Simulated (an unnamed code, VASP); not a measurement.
Na3BiAu in VASP and in the unnamed code

```
Na Bi Au
1.0
     5.48890    0.00000    0.00000
     0.00000    5.48890    0.00000
     0.00000    0.00000    5.48890
Na Bi Au
3 1 1
Direct
  0.50000 0.50000 0.00000
  0.00000 0.50000 0.50000
  0.50000 0.00000 0.50000
  0.00000 0.00000 0.00000
  0.50000 0.50000 0.50000
```

Change from the starting cell: species swapped into the Tm3InN type (Pm-3m, No. 221).

Alike in both runs: functional PBE; k mesh 8 × 8 × 8; occupations gaussian, width 0.1 eV; no spin polarisation.

The unnamed code relaxed the structure, and its values are those at the end. VASP's run is a single point on that final structure, the one shown.

|  | VASP | unnamed code |
| --- | --- | --- |
| version | VASP 6.6.1 | unnamed code |
| potentials or method | VASP PAW PBE potentials, release 64 (Na_pv, Bi_d, Au) | scalar-relativistic, plane waves, PAW |
| plane-wave cutoff (eV) | 520 | 420 |
| valence electrons in the cell | 47 | 61 |

```csv
,VASP,unnamed code,unnamed code less VASP
gap on the k mesh at the Fermi level (eV),none,none,-
pressure (GPa),0.0,0.0,+0.01
```

A gap of «none» marks a metal or a gap that the smearing closes. The functional is the same, so the differences come from potentials, cutoffs and numerics. The two sets of potentials don't hold the same shells in valence.

Caveats: spin-orbit coupling is left out, which moves the levels of the heavy elements.

Time and hardware:

|  | VASP | unnamed code |
| --- | --- | --- |
| wall time | not given | 14 s |
| run on | 1 core | 1 thread |
| processor | Intel Xeon 6975P-C (Granite Rapids) | Intel Xeon 6975P-C (Granite Rapids) |
| launch command | `mpirun -np 1 vasp_std > vasp.out` | `dft run input.yaml --threads 1 --pin off --max-ram 2048MiB --backend cpu --events-out ev --progress --plain --runs-dir out` |

Each time is that of a single run on a shared host, so it is rough. The unnamed code's time covers its whole relaxation, of 2 steps. The unnamed code was a development build.
